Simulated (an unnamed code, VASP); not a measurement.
**One calculation of PdAu3, two programs**

Contents of INCAR:

```
PREC = Accurate ; ENCUT = 600
EDIFF = 1E-7 ; ISMEAR = -1
SIGMA = 0.0102 ; LREAL = False
LASPH = True ; NELM = 100
ALGO = Fast ; ISIF = 3
LWAVE = False ; LCHARG = False
GGA = CA ; IBRION = 2
NSW = 60 ; EDIFFG = -0.01
```

KPOINTS

```
regular mesh
0
Gamma
  5 5 5
```

File POSCAR:

```
PdAu3
1.0
    4.0032500300      0.0000000000      0.0000000000
    0.0000000000      4.0032500300      0.0000000000
    0.0000000000      0.0000000000      4.0032500300
Pd Au
1 3
Direct
    0.0000000000      0.0000000000      0.0000000000
    0.0000000000      0.5000000000      0.5000000000
    0.5000000000      0.0000000000      0.5000000000
    0.5000000000      0.5000000000      0.0000000000
```

Input for the unnamed code:

```yaml
crystal:
  lattice:
    - [4.00325003, 0.0, 0.0]
    - [0.0, 4.00325003, 0.0]
    - [0.0, 0.0, 4.00325003]
  atoms:
    - { symbol: Pd, position: [0.0, 0.0, 0.0] }
    - { symbol: Au, position: [0.0, 0.5, 0.5] }
    - { symbol: Au, position: [0.5, 0.0, 0.5] }
    - { symbol: Au, position: [0.5, 0.5, 0.0] }
  symmetry: { tolerance: 0.0003 }
kpoints:
  mp_grid: { grid: [5, 5, 5], shift: [0, 0, 0] }
magnetization:
  spin_polarized: false
scf:
  occupations: { method: fermi_dirac, width: 0.0102 }
hamiltonian:
  pseudopotentials: { kind: paw }
  xc: lda
basis:
  ecutwfc: 420
  ecutrho_ratio: 8
  xc_grid: 4
output:
  forces: true
  stress: true
  eigenvalues: true
relax:
  max_steps: 40
  cell: {}
```

The cell was built by a generator and needn't be a form met in nature.

Alike in both runs: task relaxation of cell and atoms; functional LDA; k mesh 5 × 5 × 5; occupations fermi-dirac, width 0.0102 eV; no spin polarisation.

```csv
,VASP,unnamed code
version,VASP 6.6.1,unnamed code
potentials or method,"VASP PAW LDA potentials, release 64 (Pd, Au)",PAW plane waves
plane-wave cutoff (eV),600,420
valence electrons in the cell,43,75
```

|  | VASP | unnamed code | unnamed code less VASP |
| --- | --- | --- | --- |
| gap on the k mesh at the Fermi level, each at its own relaxed structure (eV) | none | none | - |
| relaxed volume (Å³/atom) | 15.93 | 15.88 | -0.047 |
| relaxed cell length with the largest relative difference (Å) | 3.994 | 3.990 | -0.0039 |

A gap of «none» marks a metal or a gap that the smearing closes. The two sets of potentials don't hold the same shells in valence.

Spin-orbit coupling is left out, which matters for the levels of Au.

Cost of the runs:

|  | unnamed code | VASP |
| --- | --- | --- |
| wall time | 13 s | not given |
| run on | 1 thread | 1 core |
| processor | Arm Neoverse V1 | Intel Xeon Platinum 8488C (Sapphire Rapids) |
| launch command | `dft run input.yaml --threads 1 --pin off --max-ram 2560MiB --backend cpu --events-out ev --progress --plain --runs-dir out` | `mpirun -np 1 vasp_std > vasp.out` |

Each time is that of a single run on a shared host, so it is rough. The unnamed code's time covers its whole relaxation, of 5 steps. The unnamed code was a development build. These times show the scale of the cost.
